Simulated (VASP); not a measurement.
All values below come from PBE GGA, VASP's PBE PAW potentials (set 64) (plane waves; VASP).

A VASP calculation is set up with these files.

INCAR:
```
# general
SYSTEM =Sn
PREC   =Accurate
ENCUT  =480
LREAL  =.FALSE.
LASPH  =.TRUE.

# electronic loop
EDIFF  =1E-7
NELM   =100
ALGO   =Normal
LMAXMIX=4

# smearing
ISMEAR =1
SIGMA  =0.1

# functional
GGA    =PE

# ions
ISIF   =2

# output
LWAVE  =.FALSE.
LCHARG =.FALSE.
```

KPOINTS:
```
Automatic mesh
0
G
12 12 12
```

### POSCAR
```
Sn
1
   -2.9631240771     2.9631240771     1.6138802969
    2.9631240771    -2.9631240771     1.6138802969
    2.9631240771     2.9631240771    -1.6138802969
Sn
2
Direct
  0.2500000000   0.7457814794   0.4957814794
  1.0000000000   0.0000000000   1.0000000000
```

POTCAR, in this order: Sn_d (PBE.64 set). Program: vasp_std.

What VASP printed:

**OUTCAR**
```
 ion  position               nearest neighbor table
   1  0.250  0.746  0.496-   2 3.05   2 3.07   2 3.07   2 3.10
   2  0.000  0.000  0.000-   1 3.05   1 3.07   1 3.07   1 3.10
  LATTYP: Found a body centered tetragonal cell.
 ALAT       =     5.9262481542
 C/A-ratio  =     0.5446549840
 Subroutine PRICEL returns:
 Original cell was already a primitive cell.
 Subroutine GETGRP returns: Found  4 space group operations
The static configuration has the point symmetry C_1h.
 The point group associated with its full space group is C_2h.
The dynamic configuration has the point symmetry C_1h.
 Subroutine INISYM returns: Found  4 space group operations
 Subroutine IBZKPT returns following result:
 Found    476 irreducible k-points:

 Following reciprocal coordinates:
            Coordinates               Weight
  0.000000  0.000000  0.000000      1.000000
  0.083333  0.000000 -0.000000      4.000000
  0.083333  0.000000 -0.083333      2.000000
  0.000000  0.083333 -0.000000      2.000000
  0.166667  0.000000  0.000000      4.000000
  0.166667  0.000000 -0.166667      2.000000
  0.000000  0.166667  0.000000      2.000000
  0.250000  0.000000  0.000000      4.000000
  0.250000  0.000000 -0.250000      2.000000
  0.000000  0.250000  0.000000      2.000000
  0.333333  0.000000  0.000000      4.000000
  0.333333  0.000000 -0.333333      2.000000
  0.000000  0.333333  0.000000      2.000000
  0.416667  0.000000 -0.000000      4.000000
  0.416667  0.000000 -0.416667      2.000000
  0.000000  0.416667 -0.000000      2.000000
  0.500000  0.000000  0.000000      2.000000
  0.500000  0.000000  0.500000      1.000000
  0.000000  0.500000  0.000000      1.000000
  0.083333  0.083333 -0.000000      4.000000
  0.166667  0.000000 -0.083333      4.000000
  0.166667  0.083333  0.000000      4.000000
...
```

OSZICAR:
```
       N       E                     dE             d eps       ncg     rms          rms(c)
DAV:   1     0.196858871050E+03    0.19686E+03   -0.14483E+04 17166   0.228E+03
DAV:   2     0.100052711293E+02   -0.18685E+03   -0.18470E+03 17158   0.434E+02
DAV:   3    -0.708938189519E+01   -0.17095E+02   -0.16903E+02 19592   0.137E+02
DAV:   4    -0.760819519875E+01   -0.51881E+00   -0.51685E+00 19620   0.259E+01
DAV:   5    -0.762802564266E+01   -0.19830E-01   -0.19828E-01 22906   0.464E+00    0.221E+00
DAV:   6    -0.761410370690E+01    0.13922E-01   -0.34340E-02 22112   0.282E+00    0.123E+00
DAV:   7    -0.761125047912E+01    0.28532E-02   -0.20938E-02 22160   0.216E+00    0.163E-01
DAV:   8    -0.761123328810E+01    0.17191E-04   -0.19208E-03 19538   0.647E-01    0.358E-02
DAV:   9    -0.761124238903E+01   -0.91009E-05   -0.57587E-05 22084   0.799E-02    0.139E-02
DAV:  10    -0.761124112297E+01    0.12661E-05   -0.76974E-06 21362   0.397E-02    0.190E-03
DAV:  11    -0.761124115845E+01   -0.35485E-07   -0.31868E-07 15376   0.787E-03
   1 F= -.76112412E+01 E0= -.76111240E+01  d E =-.351381E-03
```

File OUTCAR:
```
------------------------ aborting loop because EDIFF is reached ----------------------------------------
  FORCE on cell =-STRESS in cart. coord.  units (eV):
  Direction    XX          YY          ZZ          XY          YZ          ZX
  --------------------------------------------------------------------------------------
  Total        0.0215369      0.0081346      0.0164862      0.0000000      0.0000000      0.0498607
  in kB        0.6087840      0.2299403      0.4660139      0.0000000      0.0000000      1.4094128
  external PRESSURE =       0.4349128 kB  Pullay stress =       0.0000000 kB
  volume of cell :       56.68
      direct lattice vectors                 reciprocal lattice vectors
    -2.963124077  2.963124077  1.613880297     0.000000000  0.168740825  0.309812321
     2.963124077 -2.963124077  1.613880297     0.168740825  0.000000000  0.309812321
     2.963124077  2.963124077 -1.613880297     0.168740825  0.168740825  0.000000000
 POSITION                                       TOTAL-FORCE (eV/Angst)
 -----------------------------------------------------------------------------------
      2.93812      0.00000      0.80694         0.080141      0.000000      0.001595
      0.00000      0.00000      0.00000        -0.080141      0.000000     -0.001595
 -----------------------------------------------------------------------------------
    total drift:                                0.000114      0.000000      0.000000
  FREE ENERGIE OF THE ION-ELECTRON SYSTEM (eV)
  ---------------------------------------------------
  free  energy   TOTEN  =        -7.6112411585 eV

  energy  without entropy=       -7.6108897778  energy(sigma->0) =       -7.61112403
```
(Selected blocks of OUTCAR.)

The compound is Sn in the beta structure. This cell was strained or had an atom moved on purpose.
